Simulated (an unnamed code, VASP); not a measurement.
# Mo2CO2 (Mo2CO2 MXene bilayer, AA) in two plane-wave programs, part 2 of 2

Aim: how closely do two programs agree when they are given the same cell, functional and k mesh? The cell is taken from a series of runs on this material, whose earlier steps may have relaxed, scaled, displaced or heated it; both programs get it as it stands.

VASP 6.6.1 and the unnamed code.

So far: Starting point; VASP: single point, PBE with D3(BJ); the unnamed code: single point, PBE with D3(BJ); Comparison.

## (5) VASP: single point, PBE, spin-orbit coupling

Level of this step: PBE, spin-orbit coupling, no spin polarisation; plane waves and PAW (O, Mo_sv, C) (VASP).

A single point takes one fixed geometry, so differences don't come from the geometry; what else differs is listed under the comparison.

The input, INCAR:

```
SYSTEM = Mo2CO2
PREC = Accurate
ENCUT = 520
EDIFF = 1E-06
NELM = 200
ISMEAR = -1
SIGMA = 0.05
LREAL = .FALSE.
ALGO = Normal
GGA = PE
LNONCOLLINEAR = .TRUE.
MAGMOM = 0 0 0 0 0 0 0 0 0 0 0 0 0 0 0 0 0 0 0 0 0 0 0 0 0 0 0 0 0 0
NBANDS = 108
GGA_COMPAT = .FALSE.
LASPH = .TRUE.
LSORBIT = .TRUE.
LMAXMIX = 4
LORBIT = 11
LWAVE = .FALSE.
LCHARG = .FALSE.
ISIF = 2
LDIPOL = .TRUE.
IDIPOL = 3
DIPOL = 0.5 0.5 0.5
LVHAR = .TRUE.
NELMDL = -8
KPAR = 2
```

The input, POSCAR:

```
Mo2CO2
1.0
    3.0766685142      0.0000000000      0.0000000000
   -1.5383342571      2.6644730923      0.0000000000
    0.0000000000      0.0000000000     29.3040431504
O Mo C
4 4 2
Direct
    0.3333333333      0.6666666667      0.3071248549
    0.6666666667      0.3333333333      0.4596251161
    0.3333333333      0.6666666667      0.5403748839
    0.6666666667      0.3333333333      0.6928751451
    0.6666666667      0.3333333333      0.3454429492
    0.3333333333      0.6666666667      0.4216462892
    0.6666666667      0.3333333333      0.5783537108
    0.3333333333      0.6666666667      0.6545570508
    0.0000000000      0.0000000000      0.3835289156
    0.0000000000      0.0000000000      0.6164710844
```

The input, KPOINTS:

```
Automatic mesh
0
Gamma
12 12 1
0 0 0
```

Potentials, in the order of the species: O, Mo_sv and C (PBE family, release 64).

The run is started by

```
> mpirun -np 2 vasp_ncl
```

Numbers of over 12 decimals in the logs are rounded to 6 here.

What it wrote:

```text
[... set-up lines as in an earlier step ...]
 entering main loop
       N       E                     dE             d eps       ncg     rms          rms(c)
DAV:   1     0.941574028799E+03    0.94157E+03   -0.52898E+04  4856   0.151E+03
DAV:   2    -0.446421718507E+02   -0.98622E+03   -0.95727E+03  4824   0.438E+02
DAV:   3    -0.109039309885E+03   -0.64397E+02   -0.62829E+02  4932   0.105E+02
DAV:   4    -0.111378005588E+03   -0.23387E+01   -0.23118E+01  5064   0.181E+01
[...]
DAV:  28    -0.914314563901E+02   -0.30065E-05   -0.12080E-07  2312   0.104E-03    0.301E-04
DAV:  29    -0.914314581002E+02   -0.17101E-05   -0.82291E-08  2300   0.709E-04    0.297E-04
DAV:  30    -0.914314588485E+02   -0.74824E-06   -0.27724E-08  2208   0.406E-04
   1 F= -.91431459E+02 E0= -.91415678E+02  d E =-.315610E-01  mag=     0.0000     0.0000     0.0000
```

Parts of OUTCAR (step 5):

```text
  Total        3.3979288      3.3979288      2.1875371      0.0000000      0.0000000      0.0000000
  in kB       22.6623666     22.6623666     14.5897019      0.0000000      0.0000000      0.0000000
  external PRESSURE =      19.9714784 kB  Pullay stress =       0.0000000 kB

 POSITION                                       TOTAL-FORCE (eV/Angst)
 -----------------------------------------------------------------------------------
     -0.00000      1.77632      9.00000        -0.000000      0.000000     -0.094419
      1.53833      0.88816     13.46887        -0.000000     -0.000000      0.047215
     -0.00000      1.77632     15.83517        -0.000000      0.000000     -0.047215
      1.53833      0.88816     20.30404         0.000000     -0.000000      0.094419
      1.53833      0.88816     10.12288         0.000000     -0.000000     -0.131740
     -0.00000      1.77632     12.35594        -0.000000      0.000000     -0.015568
      1.53833      0.88816     16.94810         0.000000     -0.000000      0.015568
     -0.00000      1.77632     19.18117         0.000000      0.000000      0.131740
      0.00000      0.00000     11.23895        -0.000000     -0.000000     -0.012691
      0.00000      0.00000     18.06510        -0.000000      0.000000      0.012691
 -----------------------------------------------------------------------------------
    total drift:                                0.000000     -0.000000      0.000000

  FREE ENERGIE OF THE ION-ELECTRON SYSTEM (eV)
  ---------------------------------------------------
  free  energy   TOTEN  =       -91.4314588485 eV

  energy  without entropy=      -91.3998978979  energy(sigma->0) =      -91.41567837

 magnetization (x)
# of ion       s       p       d       tot
------------------------------------------
    1        0.000   0.000   0.000   0.000
    2       -0.000   0.000   0.000   0.000
    3        0.000   0.000   0.000   0.000
    4        0.000   0.000   0.000   0.000
    5        0.000   0.000   0.000   0.000
    6        0.000   0.000  -0.000  -0.000
    7        0.000   0.000  -0.000  -0.000
    8        0.000   0.000   0.000   0.000
    9       -0.000   0.000   0.000  -0.000
   10       -0.000   0.000   0.000  -0.000
--------------------------------------------------
tot          0.000   0.000  -0.000   0.000

 magnetization (y)
# of ion       s       p       d       tot
------------------------------------------
    1       -0.000   0.000   0.000   0.000
    2        0.000  -0.000   0.000  -0.000
    3        0.000   0.000   0.000   0.000
    4       -0.000   0.000   0.000   0.000
    5        0.000   0.000   0.000   0.000
    6        0.000   0.000   0.000   0.000
    7        0.000   0.000   0.000   0.000
    8        0.000   0.000   0.000   0.000
    9       -0.000   0.000   0.000  -0.000
   10       -0.000   0.000   0.000  -0.000
--------------------------------------------------
tot         -0.000   0.000   0.000   0.000

 magnetization (z)
# of ion       s       p       d       tot
------------------------------------------
    1        0.000   0.000   0.000   0.000
    2        0.000   0.000   0.000   0.000
    3        0.000   0.000   0.000   0.000
    4        0.000   0.000   0.000   0.000
    5        0.000   0.000   0.000   0.000
    6        0.000   0.000   0.000   0.000
    7        0.000   0.000   0.000   0.000
    8        0.000   0.000   0.000   0.000
    9        0.000   0.000   0.000   0.000
   10        0.000   0.000   0.000   0.000
--------------------------------------------------
tot          0.000   0.000   0.000   0.000

[... 1 part as in an earlier step ...]

[... 2 further parts left out ...]
[key lines of the parts left out:]
E-fermi :   0.7778
```

## (6) the unnamed code: single point, PBE, spin-orbit coupling

The same cell, functional, mesh and smearing now go to the unnamed code, which takes its cutoff from its data sets.

The cell is taken from a series of runs on this material, whose earlier steps may have relaxed, scaled, displaced or heated it; both programs get it as it stands.

The input, input.yaml:

```yaml
crystal:
  lattice:
    - [3.0766685142, 0.0, 0.0]
    - [-1.5383342571, 2.6644730923, 0.0]
    - [0.0, 0.0, 29.3040431504]
  atoms:
    - { symbol: O, position: [0.3333333333, 0.6666666667, 0.3071248549] }
    - { symbol: Mo, position: [0.6666666667, 0.3333333333, 0.3454429492] }
    - { symbol: C, position: [0.0, 0.0, 0.3835289156] }
    - { symbol: Mo, position: [0.3333333333, 0.6666666667, 0.4216462892] }
    - { symbol: O, position: [0.6666666667, 0.3333333333, 0.4596251161] }
    - { symbol: O, position: [0.3333333333, 0.6666666667, 0.5403748839] }
    - { symbol: Mo, position: [0.6666666667, 0.3333333333, 0.5783537108] }
    - { symbol: C, position: [0.0, 0.0, 0.6164710844] }
    - { symbol: Mo, position: [0.3333333333, 0.6666666667, 0.6545570508] }
    - { symbol: O, position: [0.6666666667, 0.3333333333, 0.6928751451] }
kpoints:
  mp_grid: { grid: [12, 12, 1] }
  band_path:
    path: [[0, 0, 0], [0.5, 0, 0], [0.33333333, 0.33333333, 0], [0, 0, 0]]
    npoints: 16
hamiltonian:
  xc: pbe
  pseudopotentials: { kind: paw_fr }
magnetization:
  noncollinear: true
  spin_orbit: true
scf:
  occupations: { method: fermi_dirac, width: 0.05 }
  convergence: { dr2_threshold: 1.0e-09 }
efield:
  axis: 3
  dipole_correction: true
  ramp_position: 0.97
  ramp_width: 0.06
  amplitude: 0
output:
  write_potential: true
  write_density: true
  volumetric_format: npy
```

The run is started by

```
> dft run input.yaml --threads 4 --pin off --max-ram 6144MiB --backend cpu --events-out ev --progress --plain --runs-dir out
```

What it wrote:

```text
[...]
non-collinear run that drives no moment, with spin-orbit: no starting moment large enough to seed its density (crystal.atoms[].spin), no starting occupations that ask for one, no magnetisation constraint and no magnetic field, so the semilocal B_xc is pinned to zero
Crystal: 10 atoms, lattice volume = 240.226 Å³
[...]
k-point 1: bands = [... 84 lower, 1.9792, 1.9792, 2.0181, 2.0181, 2.9886, 2.9886, 3.0888, 3.0888, ... 16 higher]
  k-point 2: bands = [... 84 lower, 2.5113, 2.5113, 2.5530, 2.5530, 3.3914, 3.3914, 3.5158, 3.5158, ... 16 higher]
  k-point 18: bands = [... 84 lower, 3.0575, 3.0575, 3.0627, 3.0627, 3.1691, 3.1691, 3.1716, 3.1716, ... 16 higher]
[key lines of the parts left out:]
SCF converged after 13 iterations
Magnetization: |M| = 0.0000 μB,  M = (+0.0000, +0.0000, +0.0000) μB
Free energy (F): -22599.412096 eV
Fermi energy:    3.572711 eV
Dipole field:    D = 0.000006 V/Å  (p = 0.000008 e·Å, saw-weighted, corrected)
Work function:   Φ+ = 6.3327 eV   Φ− = 6.3329 eV
```

Elapsed: 94 s, on 4 threads of Intel Xeon Platinum 8488C (Sapphire Rapids), shared host; peak memory 2.6 GiB.

## (7) Comparison

What differs besides the data sets and the points named for the pairs above, as far as they apply: spin-orbit coupling enters by fully relativistic files in the unnamed code and inside the spheres in VASP. Total energies have different zeros and are not compared.

Compared:

```tsv
quantity	unnamed code	VASP	difference
work function, lower of the two faces (eV)	6.33	6.36	-0.03
work function, higher of the two faces (eV)	6.33	6.36	-0.03
```

Where the cell holds vacuum, a pressure given here is an average over it and none of the material.

## (8) Outcome

| Quantity | Value |
| --- | --- |
| difference in work function, lower of the two faces (single point, PBE with D3(BJ)) | -0.026 eV |
| difference in work function, lower of the two faces (single point, PBE, spin-orbit coupling) | -0.029 eV |

The difference in work function, lower of the two faces is -0.026 eV (single point, PBE with D3(BJ)). How closely two codes agree says nothing of how well the functional describes the real material.

[Lines on the potential files, build, host, timing and source positions are cut from VASP's logs without a mark.]

[Logs are printed without paths, hosts, clocks, repeated set-up lines and the standing remarks that a program may print on its own settings, such as how far it seeks lower states.]

[Hosts, paths, dates, database ids (printed as entryN), source tags and the programs' standing remarks are cut or masked in the printed files.]

[VASP runs that did not converge can be left out without a line of their own.]
